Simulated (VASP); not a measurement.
Level of theory: exact exchange on PBE orbitals, VASP's PBE PAW potentials (set 64) (plane waves; VASP).

Input for VASP

KPOINTS:
```
Automatic mesh
0
Gamma
6 6 2
0 0 0
```

### INCAR
```
# general
SYSTEM    =  C
PREC      =  Normal
ENCUT     =  500
LREAL     =  F   # projection in real space or not
LASPH     =  T   # aspherical one-centre terms
ISYM      =  3

# electronic loop
EDIFF     =  1E-8
NELM      =  1   # most electronic steps
ALGO      =  Eigenval

# smearing
ISMEAR    =  -1
SIGMA     =  0.1   # width (eV)

# functional
GGA       =  PE
AGGAC     =  0.0
ALDAC     =  0.0
LHFCALC   =  T
AEXX      =  1.0
PRECFOCK  =  Normal

# output
LWAVE     =  F
LCHARG    =  F
```

POSCAR:
```
C
1.0
  1.2300000000  -2.1304220000   0.0000000000
  1.2300000000   2.1304220000   0.0000000000
  0.0000000000   0.0000000000   7.1126000000
C
4
direct
  0.0000000000   0.0000000000   0.2500000000
  0.0000000000   0.0000000000   0.7500000000
  0.3333330000   0.6666670000   0.2500000000
  0.6666670000   0.3333330000   0.7500000000
```

POTCAR, in this order: C_GW_new (PBE.64 set). Program: vasp_std. Read from the step before: WAVECAR.

The resulting files:

File OUTCAR:
```
 ion  position               nearest neighbor table
   1  0.000  0.000  0.250-   3 1.42   3 1.42   3 1.42
   2  0.000  0.000  0.750-   4 1.42   4 1.42   4 1.42
   3  0.333  0.667  0.250-   1 1.42   1 1.42   1 1.42
   4  0.667  0.333  0.750-   2 1.42   2 1.42   2 1.42
  LATTYP: Found a hexagonal cell.
 ALAT       =     2.4599995728
 C/A-ratio  =     2.8913013151
 Subroutine PRICEL returns:
 Original cell was already a primitive cell.
 Subroutine GETGRP returns: Found 24 space group operations
The static configuration has the point symmetry D_3d.
 The point group associated with its full space group is D_6h.
The dynamic configuration has the point symmetry D_3d.
 Subroutine INISYM returns: Found 24 space group operations
 Subroutine IBZKPT returns following result:
 Found     14 irreducible k-points:

 Following reciprocal coordinates:
            Coordinates               Weight
  0.000000  0.000000  0.000000      1.000000
  0.166667 -0.000000  0.000000      6.000000
  0.333333 -0.000000  0.000000      6.000000
  0.500000  0.000000  0.000000      3.000000
  0.166667  0.166667  0.000000      6.000000
...
```

**OSZICAR**
```
       N       E                     dE             d eps       ncg     rms          rms(c)
EIG:   1    -0.609277224781E+02   -0.60928E+02    0.00000E+00     0   0.000E+00
   1 F= -.60927722E+02 E0= -.60915891E+02  d E =-.236621E-01
```

### OUTCAR
```
------------------------ aborting loop because EDIFF is reached ----------------------------------------
  volume of cell :       37.28
      direct lattice vectors                 reciprocal lattice vectors
     1.230000000 -2.130422000  0.000000000     0.406504065 -0.234695286  0.000000000
     1.230000000  2.130422000  0.000000000     0.406504065  0.234695286  0.000000000
     0.000000000  0.000000000  7.112600000     0.000000000  0.000000000  0.140595563
 POSITION                                       TOTAL-FORCE (eV/Angst)
 -----------------------------------------------------------------------------------
      0.00000      0.00000      1.77815         0.000000      0.000000     -0.000000
      0.00000      0.00000      5.33445        -0.000000     -0.000000     -0.000000
      1.23000      0.71014      1.77815         0.000000      0.000000      0.000000
      1.23000     -0.71014      5.33445        -0.000000     -0.000000      0.000000
 -----------------------------------------------------------------------------------
    total drift:                               -0.000000     -0.000000     -0.000000
  FREE ENERGIE OF THE ION-ELECTRON SYSTEM (eV)
  ---------------------------------------------------
  free  energy   TOTEN  =       -60.9277224781 eV

  energy  without entropy=      -60.9040603873  energy(sigma->0) =      -60.91589143

  exchange ACFDT corr.  =        -0.15856476  see jH, gK, PRB 81, 115126
```
(Selected blocks of OUTCAR.)

The mesh is coarse, so the exact-exchange energy is not converged in k-points. No correlation energy is computed in this step.

The compound is C in the graphite structure. This cell is one point of a scan of the layer spacing at fixed a, with c at 1.06 of its reference length. The k-mesh is coarse (spacing up to 0.49 per Å, 2π included), so the numbers may not be converged in it.
